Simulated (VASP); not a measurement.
All values below come from PBEsol GGA, VASP's PBE PAW potentials (set 64) (plane waves; VASP).

Input for VASP

File POSCAR:
```
Mg2Sn
1
    0.0000000000     3.3708709847     3.3708709847
    3.3708709847     0.0000000000     3.3708709847
    3.3708709847     3.3708709847     0.0000000000
Mg Sn
2 1
Direct
  0.2500000000   0.2500000000   0.2500000000
  0.7500000000   0.7500000000   0.7500000000
  0.0000000000   0.0000000000   0.0000000000
```

KPOINTS:
```
Automatic mesh
0
G
  11 11 11
0 0 0
```

**INCAR**
```
ISIF = 2
PREC = Accurate
SYSTEM = Mg2Sn
NEDOS = 601   ! DOS grid
LCHARG = .TRUE.
EDIFF = 1E-7
LWAVE = .FALSE.
ENCUT = 400   ! plane-wave cut-off (eV)
ALGO = Normal   ! blocked Davidson
LORBIT = 11   ! lm-projected
ISMEAR = -5
LREAL = .FALSE.   ! projection in real space or not
NELM = 100
GGA = PS
LASPH = .TRUE.   ! aspherical one-centre terms
LMAXMIX = 4   ! l cut-off of mixed one-centre charges
```

POTCAR, in this order: Mg Sn_d (PBE.64 set). Program: vasp_std.

The run wrote:

**OUTCAR**
```
 ion  position               nearest neighbor table
   1  0.250  0.250  0.250-   3 2.92   3 2.92   3 2.92   3 2.92   2 3.37   2 3.37   2 3.37   2 3.37
                             2 3.37   2 3.37
   2  0.750  0.750  0.750-   3 2.92   3 2.92   3 2.92   3 2.92   1 3.37   1 3.37   1 3.37   1 3.37
                             1 3.37   1 3.37
   3  0.000  0.000  0.000-   2 2.92   2 2.92   2 2.92   1 2.92   2 2.92   1 2.92   1 2.92   1 2.92
  LATTYP: Found a face centered cubic cell.
 ALAT       =     6.7417419694
 Subroutine PRICEL returns:
 Original cell was already a primitive cell.
 Subroutine GETGRP returns: Found 48 space group operations
The static configuration has the point symmetry O_h .
The dynamic configuration has the point symmetry O_h .
 Subroutine INISYM returns: Found 48 space group operations
 Subroutine IBZKPT returns following result:
 Found     56 irreducible k-points:

 Following reciprocal coordinates:
            Coordinates               Weight
  0.000000  0.000000  0.000000      1.000000
  0.090909  0.000000  0.000000      8.000000
  0.181818  0.000000  0.000000      8.000000
  0.272727  0.000000  0.000000      8.000000
  0.363636  0.000000  0.000000      8.000000
  0.454545  0.000000  0.000000      8.000000
...
```

### OSZICAR
```
       N       E                     dE             d eps       ncg     rms          rms(c)
DAV:   1     0.796263419716E+02    0.79626E+02   -0.75362E+03  1466   0.120E+03
DAV:   2    -0.272546431299E+01   -0.82352E+02   -0.80948E+02  1511   0.275E+02
DAV:   3    -0.853194847693E+01   -0.58065E+01   -0.57798E+01  1891   0.774E+01
DAV:   4    -0.866870325676E+01   -0.13675E+00   -0.13673E+00  1718   0.130E+01
DAV:   5    -0.867396372083E+01   -0.52605E-02   -0.52604E-02  2071   0.229E+00    0.333E+00
DAV:   6    -0.841207182455E+01    0.26189E+00   -0.26650E-01  1726   0.217E+00    0.183E+00
DAV:   7    -0.833315987856E+01    0.78912E-01   -0.23079E-01  1736   0.334E+00    0.431E-01
DAV:   8    -0.833284083646E+01    0.31904E-03   -0.13234E-02  1741   0.152E+00    0.159E-01
DAV:   9    -0.833285647854E+01   -0.15642E-04   -0.79475E-04  1871   0.421E-01    0.316E-02
DAV:  10    -0.833282587529E+01    0.30603E-04   -0.72316E-05  1714   0.530E-02    0.122E-02
DAV:  11    -0.833282692261E+01   -0.10473E-05   -0.70346E-06  1664   0.272E-02    0.403E-03
DAV:  12    -0.833282810993E+01   -0.11873E-05   -0.63495E-07  1834   0.119E-02    0.978E-04
DAV:  13    -0.833282806489E+01    0.45039E-07   -0.98744E-08  1304   0.313E-03
   1 F= -.83328281E+01 E0= -.83328281E+01  d E =0.000000E+00
```

**OUTCAR**
```
------------------------ aborting loop because EDIFF is reached ----------------------------------------
  FORCE on cell =-STRESS in cart. coord.  units (eV):
  Direction    XX          YY          ZZ          XY          YZ          ZX
  --------------------------------------------------------------------------------------
  Total       -0.0245238     -0.0245238     -0.0245238      0.0000000     -0.0000000      0.0000000
  in kB       -0.5129106     -0.5129106     -0.5129106      0.0000000     -0.0000000      0.0000000
  external PRESSURE =      -0.5129106 kB  Pullay stress =       0.0000000 kB
  volume of cell :       76.60
      direct lattice vectors                 reciprocal lattice vectors
     0.000000000  3.370870985  3.370870985    -0.148329616  0.148329616  0.148329616
     3.370870985  0.000000000  3.370870985     0.148329616 -0.148329616  0.148329616
     3.370870985  3.370870985  0.000000000     0.148329616  0.148329616 -0.148329616
  FREE ENERGIE OF THE ION-ELECTRON SYSTEM (eV)
  ---------------------------------------------------
  free  energy   TOTEN  =        -8.3328280649 eV

  energy  without entropy=       -8.3328280649  energy(sigma->0) =       -8.33282806

 total charge

# of ion       s       p       d       tot
------------------------------------------
    1        0.181   0.127   0.019   0.327
    2        0.181   0.127   0.019   0.327
    3        1.131   1.444   9.924  12.499
--------------------------------------------------
tot          1.493   1.699   9.961  13.153
```
(Selected blocks of OUTCAR.)

For a metal the tetrahedron method with Blöchl corrections gives inexact stress and forces.

The compound is Mg2Sn in the antifluorite structure. It was relaxed first.
